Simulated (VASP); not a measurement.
# Na4SeS in VASP: a series of runs

Na4SeS is run at these levels: PBE; tasks: single point.

All numbers are computed with VASP 6.6.1; they aren't measurements. Logs are shortened: lines on timing, memory, paths and dates and some standing lists are left out, and cuts for length are marked.

## Step 1: The cell of the first run

The cell holds a disordered packing, 18 atoms: a = 7.954 Å, b = 8.338 Å, c = 7.671 Å, α = 92.23°, β = 86.66°, γ = 91.26°.

## Step 2: Single point, PBE

INCAR reads:

```
SYSTEM = Na4SeS
ALGO     = Normal         ! electronic algorithm
EDIFF    = 1E-6           ! SCF threshold, eV
ENCUT    = 400            ! plane-wave cutoff, eV
GGA      = PE             ! functional
GGA_COMPAT= .False.      
ISIF     = 2              ! what is computed and relaxed
ISMEAR   = -1             ! smearing method
ISYM     = 0            
LASPH    = .True.         ! aspherical terms in the spheres
LCHARG   = .False.        ! write CHGCAR
LREAL    = .False.        ! projectors in reciprocal space
LWAVE    = .False.        ! write WAVECAR
NBANDS   = 75             ! bands
NELM     = 120            ! most SCF steps
PREC     = Accurate       ! precision mode
SIGMA    = 0.0758         ! smearing width, eV
```

KPOINTS reads:

```
k-points
0
Gamma
  1 1 1
  0 0 0
```

POSCAR reads:

```
Na4SeS
1.0
    7.9503290000     -0.0870890000      0.2267700000
   -0.0870890000      8.3362060000     -0.1542360000
    0.2267700000     -0.1542360000      7.6656790000
Na Se S
12 3 3
Direct
    0.5322546292      0.2603580916     -0.1758658028
    0.5490365067      0.9120535238      0.0135378065
    0.2740767062      0.5190106050      0.5779341589
    0.8646681800      0.6817462888      0.8700978762
    0.2108999439      0.7003561843      0.0784600237
   -0.0432837407      0.2490858694      0.1270433398
    0.6718812792      0.5452857719      0.4856911147
    0.3158313915      0.3118165786      0.2090678800
    0.5560322785     -0.0719032000      0.5511023222
    0.2064599039      0.0866566620      0.6338169997
    0.9974351450      0.8501002906      0.4182908912
    0.9029546929      0.2952229745      0.6114468105
    0.5212694415      0.6710805293      0.7784414799
    0.8434023511      0.0210895690      0.8217466998
    0.1732683053      0.3558466471      0.8873232638
    0.2830352142      0.9918036751      0.2510081542
    0.5689450531      0.2434434396      0.4592754370
    0.0268564036      0.5698186345      0.3429849228
```

Potentials or basis: VASP PAW PBE potentials, release 64 (Na_pv, Se, S).

On the command line:

```console
$ cat potpaw_PBE.64/Na_pv/POTCAR potpaw_PBE.64/Se/POTCAR potpaw_PBE.64/S/POTCAR > POTCAR
$ mpirun -np 1 vasp_gam > vasp.out
```

OUTCAR:

```text
SYSTEM = Na4SeS
   EDIFF = 1E-6
   ENCUT = 400
   GGA = PE
   ISIF = 2
   ISMEAR = -1
   ISYM = 0
   LASPH = .True.
   LREAL = .False.
   NELM = 120
   PREC = Accurate

 ion  position               nearest neighbor table
   1  0.532  0.260  0.824-
   2  0.549  0.912  0.014-  13 2.66  16 2.78
   3  0.274  0.519  0.578-  18 2.79
   4  0.865  0.682  0.870-
   5  0.211  0.700  0.078-  18 2.68  16 2.79
   6  0.957  0.249  0.127-  15 2.61
   7  0.672  0.545  0.486-  17 2.63  13 2.67
   8  0.316  0.312  0.209-  16 2.71
   9  0.556  0.928  0.551-  17 2.75
  10  0.206  0.087  0.634-
  11  0.997  0.850  0.418-  18 2.40
  12  0.903  0.295  0.611-
  13  0.521  0.671  0.778-   2 2.66   7 2.67
  14  0.843  0.021  0.822-
  15  0.173  0.356  0.887-   6 2.61
  16  0.283  0.992  0.251-   8 2.71   2 2.78   5 2.79
  17  0.569  0.243  0.459-   7 2.63   9 2.75
  18  0.027  0.570  0.343-  11 2.40   5 2.68   3 2.79

IMPORTANT INFORMATION: All symmetrisations will be switched off!
NOSYMM: (Re-)initialisation of all symmetry stuff for point group C_1.

----------------------------------------------------------------------------------------

                                     Primitive cell

  volume of cell :     507.3775

  direct lattice vectors                    reciprocal lattice vectors
     7.950329000 -0.087089000  0.226770000     0.125900134  0.001246843 -0.003699355
    -0.087089000  8.336206000 -0.154236000     0.001246843  0.120015669  0.002377870
     0.226770000 -0.154236000  7.665679000    -0.003699355  0.002377870  0.130608868

  length of vectors
     7.954039247  8.338087533  7.670583283     0.125960643  0.120045698  0.130682883

  position of ions in fractional coordinates (direct lattice)
     0.532254629  0.260358092  0.824134197
     0.549036507  0.912053524  0.013537806
     0.274076706  0.519010605  0.577934159
     0.864668180  0.681746289  0.870097876
     0.210899944  0.700356184  0.078460024
     0.956716259  0.249085869  0.127043340
[... 10 lines left out ...]
     0.568945053  0.243443440  0.459275437
     0.026856404  0.569818635  0.342984923

  ion indices of the primitive-cell ions
   primitive index   ion index
                 1           1
                 2           2
                 3           3
                 4           4
                 5           5
                 6           6
[... 10 lines left out ...]
                17          17
                18          18

----------------------------------------------------------------------------------------

 KPOINTS: k-points

Automatic generation of k-mesh.
 Grid dimensions read from file:
 generate k-points for:    1    1    1

 Generating k-lattice:

  Cartesian coordinates                     Fractional coordinates (reciprocal lattice)
     0.125900134  0.001246843 -0.003699355     1.000000000  0.000000000 -0.000000000
     0.001246843  0.120015669  0.002377870     0.000000000  1.000000000  0.000000000
    -0.003699355  0.002377870  0.130608868     0.000000000  0.000000000  1.000000000

  Length of vectors
     0.125960643  0.120045698  0.130682883

  Shift w.r.t. Gamma in fractional coordinates (k-lattice)
     0.000000000  0.000000000  0.000000000

 Subroutine IBZKPT returns following result:
 ===========================================

 Found      1 irreducible k-points:

 Following reciprocal coordinates:
            Coordinates               Weight
  0.000000  0.000000  0.000000      1.000000
   k-points           NKPTS =      1   k-points in BZ     NKDIM =      1   number of bands    NBANDS=     75
   number of dos      NEDOS =    301   number of ions     NIONS =     18
   total plane-waves  NPLWV = 145800
   dimension x,y,z NGX =    54 NGY =   54 NGZ =   50
   dimension x,y,z NGXF=   108 NGYF=  108 NGZF=  100
   ions per type =              12   3   3
   NGX,Y,Z   is equivalent  to a cutoff of  11.29, 10.77, 10.84 a.u.
   NGXF,Y,Z  is equivalent  to a cutoff of  22.57, 21.53, 21.67 a.u.
 SYSTEM =  Na4SeS
   PREC   = accura    normal or accurate (medium, high low for compatibility)
   ISTART =      0    job   : 0-new  1-cont  2-samecut
   ICHARG =      2    charge: 1-file 2-atom 10-const
   ISPIN  =      1    spin polarized calculation?
   LNONCOLLINEAR =      F non collinear calculations
   LSORBIT =      F    spin-orbit coupling
   LASPH  =      T    aspherical Exc in radial PAW
   ENCUT  =  400.0 eV  29.40 Ry    5.42 a.u.  12.97 13.60 12.51*2*pi/ulx,y,z
   NELM   =    120;   NELMIN=  2; NELMDL= -5     # of ELM steps
   EDIFF  = 0.1E-05   stopping-criterion for ELM
   LREAL  =      F    real-space projection
   EDIFFG = 0.1E-04   stopping-criterion for IOM
   NSW    =      0    number of steps for IOM
   IBRION =     -1    ionic relax: 0-MD 1-quasi-New 2-CG
   NFREE  =      0    steps in history (QN), initial steepest desc. (CG)
   ISIF   =      2    stress and relaxation
   ISYM   =      0    0-nonsym 1-usesym 2-fastsym
   POTIM  = 0.5000    time-step for ionic-motion
   TEBEG  =    0.0;   TEEND  =   0.0 temperature during run
   PSTRESS=    0.0 pullay stress
   NELECT =     120.0000    total number of electrons
   NUPDOWN=      -1.0000    fix difference up-down
   EMIN   =  10.00;   EMAX   =-10.00  energy-range for DOS
   EFERMI =   0.00;   METHOD = LEGACY
   ISMEAR =    -1;   SIGMA  =   0.08  broadening in eV -4-tet -1-fermi 0-gaus
   EFERMI_NEDOS =   21; number of points for ismear=-14 and -15
   IALGO  =     38    algorithm
   IMIX   =      4    mixing-type and parameters
     AMIX     =   0.40;   BMIX     =  1.00
     AMIX_MAG =   1.60;   BMIX_MAG =  1.00
  volume/ion in A,a.u.               =      28.19       190.22
  Fermi-wavevector in a.u.,A,eV,Ry     =   1.012414  1.913185 13.945731  1.024982
  Thomas-Fermi vector in A             =   2.145522
   LORBIT       =      0    0 simple, 1 ext, 2 COOP (PROOUT), +10 PAW based schemes
   GGA     = PE    functional components
   LHFCALC =     F    Hartree Fock is set to
   AEXX    =    0.0000 exact exchange contribution
   IVDW    =     0    specifies the selected vdW correction
   LEPSILON=     F    determine dielectric tensor
   LRPA    =     F    only Hartree local field effects (RPA)
 non-spin polarized calculation
  energy-cutoff  :      400.00
  volume of cell :      507.38
 maximum number of plane-waves:      4609
 NGX is ok and might be reduce to    50
   NGX = 25   NGY = 27   NGZ = 25

 number of electron     120.0000025 magnetization

 Free energy of the ion-electron system (eV)
  ---------------------------------------------------
  ext. energy  EPLUGINS =         0.00000000
  ---------------------------------------------------
  free energy    TOTEN  =       -51.91832052 eV

  energy without entropy =      -51.76035662  energy(sigma->0) =      -51.83933857

 E-fermi :   0.8434     XC(G=0):  -7.2561

 val. band max:        0.7193929358   @ k =   0.0000   0.0000   0.0000
 cond. band min:       0.9546237031   @ k =   0.0000   0.0000   0.0000
 fundamental gap:      0.2352307673
 Fermi energy:         0.8434339205

 k-point     1 :       0.0000    0.0000    0.0000
  band No.  band energies     occupation
      1     -23.7585      2.00000
      2     -23.7161      2.00000
      3     -23.6881      2.00000
      4     -23.6674      2.00000
      5     -23.5892      2.00000
      6     -23.5082      2.00000
[... 64 lines left out ...]
     71       5.5422      0.00000
     72       5.6317      0.00000
 [bands above 72 left out]

------------------------ aborting loop because EDIFF is reached ----------------------------------------

  FORCE on cell =-STRESS in cart. coord.  units (eV):
  Direction    XX          YY          ZZ          XY          YZ          ZX
  --------------------------------------------------------------------------------------
  -------------------------------------------------------------------------------------
  Total        0.4482057      3.6510433     -1.4691511      6.4446120      1.8163753      0.8224745
  in kB        1.4153270     11.5291263     -4.6392297     20.3505516      5.7356810      2.5971787
  external PRESSURE =       2.7684078 kB  Pullay stress =       0.0000000 kB

 VOLUME and BASIS-vectors are now :
 -----------------------------------------------------------------------------
  energy-cutoff  :      400.00
  volume of cell :      507.38
      direct lattice vectors                 reciprocal lattice vectors
     7.950329000 -0.087089000  0.226770000     0.125900134  0.001246843 -0.003699355
    -0.087089000  8.336206000 -0.154236000     0.001246843  0.120015669  0.002377870
     0.226770000 -0.154236000  7.665679000    -0.003699355  0.002377870  0.130608868

 POSITION                                       TOTAL-FORCE (eV/Angst)
 -----------------------------------------------------------------------------------
      4.39581      1.99693      6.39809         0.031789      0.387642     -0.251635
      4.28866      7.55316      0.08761        -0.066046      0.436957      0.570136
      2.26486      4.21357      4.41236        -0.059407     -0.016067      0.081741
      7.01234      5.47367      6.76082         0.070940     -0.037176     -0.025680
      1.63352      5.80785      0.54125         0.245838     -0.050759     -0.104187
      7.61333      1.97352      1.15241        -0.548383     -0.319214      0.326043
[... 10 lines left out ...]
      4.60625      1.90901      3.61213         0.206590      0.301022      0.156015
      0.24167      4.69489      2.54742        -0.424456     -1.697655      0.296113
 -----------------------------------------------------------------------------------
    total drift:                                0.000466     -0.001196      0.001551

  FREE ENERGIE OF THE ION-ELECTRON SYSTEM (eV)
  ---------------------------------------------------
  free  energy   TOTEN  =       -51.9183205228 eV

  energy  without entropy=      -51.7603566241  energy(sigma->0) =      -51.83933857
```

Run time: 46 s. Hardware: 1 thread of Intel Xeon 8481C, shared host; peak memory 0.36 GiB.

Results:

```yaml
Free_energy: -51.9183 eV
Pressure: 0.3 GPa
Largest_force: 1.775 eV/Å
```

Forces in eV/Å, atoms in the order of the input:
```
Na   0.032  0.388 -0.252
Na  -0.066  0.437  0.570
Na  -0.059 -0.016  0.082
Na   0.071 -0.037 -0.026
Na   0.246 -0.051 -0.104
Na  -0.548 -0.319  0.326
Na   0.479 -0.195 -0.603
Na   0.254 -0.157  0.365
Na   0.103  0.357 -0.275
Na   0.189  0.095 -0.006
Na   0.038  1.036  0.129
Na  -0.164  0.086 -0.140
Se  -0.265 -0.242  0.103
Se   0.156 -0.022 -0.143
Se   0.212  0.451 -0.733
S   -0.460 -0.413  0.253
S    0.207  0.301  0.156
S   -0.424 -1.698  0.296
```

Levels at points of the mesh, in eV from the Fermi level:
```csv
k point,band 56,band 57,band 58,band 59,band 60,band 61,band 62,band 63,band 64,band 65
"(0.00, 0.00, 0.00)",-1.17,-1.03,-0.95,-0.28,-0.12,0.11,1.60,2.29,2.71,2.88
```

Caveat: the k points lie up to 0.82 Å⁻¹ apart, too coarse for converged energies, forces and pressures; the atoms stand as in a frame of molecular dynamics.

(Continued in part 2 of 2.)
